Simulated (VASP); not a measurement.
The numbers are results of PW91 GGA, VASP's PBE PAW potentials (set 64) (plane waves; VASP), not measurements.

A VASP calculation is set up with these files.

File POSCAR:
```
EuO
4.9756620
  0.0000000000   0.4999999956   0.4999999956
  0.4999999956   0.0000000000   0.4999999956
  0.4999999956   0.4999999956   0.0000000000
Eu O
1 1
Direct
  0.0000000000   0.0000000000   0.0000000000
  0.5000000000   0.5000000000   0.5000000000
```

**INCAR**
```
SYSTEM = EuO
PREC = Accurate; ENCUT = 520; LREAL = .False.
LASPH = .True.; ICHARG = 11
EDIFF = 1E-7; NELM = 100; ALGO = Normal
LMAXMIX = 6
ISMEAR = 0; SIGMA = 0.05
GGA = 91
LWAVE = .False.; LCHARG = .False.; LORBIT = 11
```

**KPOINTS**
```
k-points along high-symmetry lines
15
Line-mode
Reciprocal
  0.000000   0.000000   0.000000 ! GAMMA
  0.500000   0.000000   0.500000 ! X

  0.500000   0.000000   0.500000 ! X
  0.625000   0.250000   0.625000 ! U

  0.375000   0.375000   0.750000 ! K
  0.000000   0.000000   0.000000 ! GAMMA

  0.000000   0.000000   0.000000 ! GAMMA
  0.500000   0.500000   0.500000 ! L

  0.500000   0.500000   0.500000 ! L
  0.500000   0.250000   0.750000 ! W

  0.500000   0.250000   0.750000 ! W
  0.500000   0.000000   0.500000 ! X
```

POTCAR, in this order: Eu_2 O (PBE.64 set). Program: vasp_std. Read from the step before: CHGCAR.

What VASP printed:

File OSZICAR:
```
       N       E                     dE             d eps       ncg     rms          rms(c)
DAV:   1     0.862000021420E+02    0.86200E+02   -0.63758E+03  2052   0.122E+03
DAV:   2    -0.258042132726E+01   -0.88780E+02   -0.83778E+02  2768   0.323E+02
DAV:   3    -0.114877159381E+02   -0.89073E+01   -0.79286E+01  3218   0.898E+01
DAV:   4    -0.116869392768E+02   -0.19922E+00   -0.19800E+00  3124   0.111E+01
DAV:   5    -0.116894830555E+02   -0.25438E-02   -0.25424E-02  2882   0.950E-01
DAV:   6    -0.116895170070E+02   -0.33951E-04   -0.33947E-04  2888   0.971E-02
DAV:   7    -0.116895175783E+02   -0.57130E-06   -0.57136E-06  3036   0.131E-02
DAV:   8    -0.116895175832E+02   -0.49165E-08   -0.49173E-08  2191   0.111E-03
   1 F= -.11689518E+02 E0= -.11689518E+02  d E =-.525507E-18
```

**OUTCAR**
```
 val. band max:        1.5002247408   @ k =   0.5000   0.0000   0.5000

 cond. band min:       4.2030943982   @ k =   0.5000   0.0000   0.5000



 k-point     1 :       0.0000    0.0000    0.0000
  band No.  band energies     occupation
      1     -13.8533      2.00000
      2     -12.7761      2.00000
      3     -12.7761      2.00000
      4     -12.7761      2.00000
      5       1.4358      2.00000
      6       1.4358      2.00000
      7       1.4358      2.00000
      8       6.0012      0.00000
      9       7.4947      0.00000
     10       7.4947      0.00000
     11       7.4947      0.00000

 k-point     2 :       0.0357    0.0000    0.0357
  band No.  band energies     occupation
      1     -13.9383      2.00000
      2     -12.7832      2.00000
      3     -12.7832      2.00000
      4     -12.6884      2.00000
      5       1.3242      2.00000
      6       1.4285      2.00000
      7       1.4285      2.00000
      8       6.0951      0.00000
      9       7.4180      0.00000
     10       7.5626      0.00000
     11       7.5626      0.00000

 k-point     3 :       0.0714    0.0000    0.0714
  band No.  band energies     occupation
      1     -14.1304      2.00000
      2     -12.8044      2.00000
      3     -12.8044      2.00000
      4     -12.4911      2.00000
      5       1.0367      2.00000
      6       1.4086      2.00000
      7       1.4086      2.00000
      8       6.3373      0.00000
      9       7.2056      0.00000
     10       7.7625      0.00000
     11       7.7625      0.00000

 k-point     4 :       0.1071    0.0000    0.1071
  band No.  band energies     occupation
      1     -14.3491      2.00000
      2     -12.8383      2.00000
      3     -12.8383      2.00000
      4     -12.2742      2.00000
      5       0.6726      2.00000
      6       1.3821      2.00000
      7       1.3821      2.00000
      8       6.6550      0.00000
      9       6.8980      0.00000
     10       8.0836      0.00000
...
```

The 4f electrons are frozen in the core of the lanthanide potential, so 4f levels, which can set the real gap, and their magnetism are missing. The density is held fixed in this step, so its total energy and stress have no physical meaning.

The compound is EuO in the rock salt structure. It was relaxed first, which changed the volume by -9 %.
